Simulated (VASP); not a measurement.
Calculation: revTPSS meta-GGA, VASP's PBE PAW potentials (set 64) (plane waves; VASP). For the first row: Run with 520 eV cut-off, 11×11×11 Γ-centred mesh, first-order Methfessel-Paxton smearing of 0.10 eV, potentials In_d Pd.

| system | energy (eV/atom) |
|---|---|
| PdIn (CsCl type) | 11.5574 |
| In atom | 17.2250 |
| Pd atom | 14.0373 |

Atoms are spin-polarised in a large box without symmetry, with the spin fixed by Hund's rule, and may not be in the lowest state of each functional; no zero-point energy is added.

Problem. What is the cohesive energy per atom of PdIn?

Solution. The references average (1×(17.2250) + 1×(14.0373))/2 = 15.6312 eV, so the cohesive energy is 15.6312 − (11.5574) = 4.074 eV/atom.
